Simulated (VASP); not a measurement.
VASP runs on NiAl (CsCl type) share one base input (PBE GGA, plane waves, VASP's PBE PAW potentials (set 64)) and change the settings named in each case.

File KPOINTS:
```
Automatic mesh
0
Gamma
11 11 11
0 0 0
```

### INCAR
```
ENCUT=400   # plane-wave cut-off (eV)
ALGO=Normal
SYSTEM=NiAl
GGA=PE   # PBE
LWAVE=.FALSE.
LASPH=.TRUE.   # aspherical one-centre terms
ISIF=2
NELM=100   # most electronic steps
ISMEAR=1   # Methfessel-Paxton
EDIFF=1E-6   # SCF stop (eV)
PREC=Accurate
LREAL=.FALSE.   # projection in real space or not
LMAXMIX=4
LCHARG=.FALSE.
SIGMA=0.1
```

### POSCAR
```
NiAl
1.0
  2.9656080000   0.0000000000   0.0000000000
  0.0000000000   2.9478510000   0.0000000000
  0.0000000000   0.0000000000   2.9100140000
Al Ni
1 1
Cart
  1.4828040000   1.4739255000   1.4550070000
  0.0280991358   0.0000000000   0.0000000000
```

POTCAR, in this order: Al Ni (PBE.64 set). Program: vasp_std.

```csv
change,E(σ→0) (eV/atom),pressure (GPa)
base run,-5.2532,-7.03
"ENCUT = 800, POTCAR Al_sv_GW Ni (PBE.64 set)",-5.2649,-7.05
"ENCUT = 520, POTCAR Al Ni_pv (PBE.64 set)",-5.2583,___
"ENCUT = 520, POTCAR Al_GW Ni (PBE.64 set)",-5.2576,___
ENCUT = 520,-5.2529,-6.74
ENCUT = 800,-5.2528,-6.73
```

### Question
Some entries are withheld; supply them.

### Answer

- ENCUT = 520, POTCAR Al_GW Ni (PBE.64 set), pressure (GPa): -6.91
- ENCUT = 520, POTCAR Al Ni_pv (PBE.64 set), pressure (GPa): -7.86

Energies of different potentials or functionals have different zeros.  The base run's pressure lies -0.31 GPa from that at 800 eV (Pulay error).

Left out are runs that ran out of time, are held back, or changed the cell or the kind of run, fixed moments of cells without a moment, rows past the twelfth, gaps on odd meshes, pressures of charged cells and columns that move by less than the noise.

The compound is NiAl in the CsCl type structure. The cell was not relaxed at this level, it is distorted from the ideal structure. The run is not spin-polarised, so no magnetic state was tried. The electron count is odd and the run is not spin-polarised, which forces a metal.
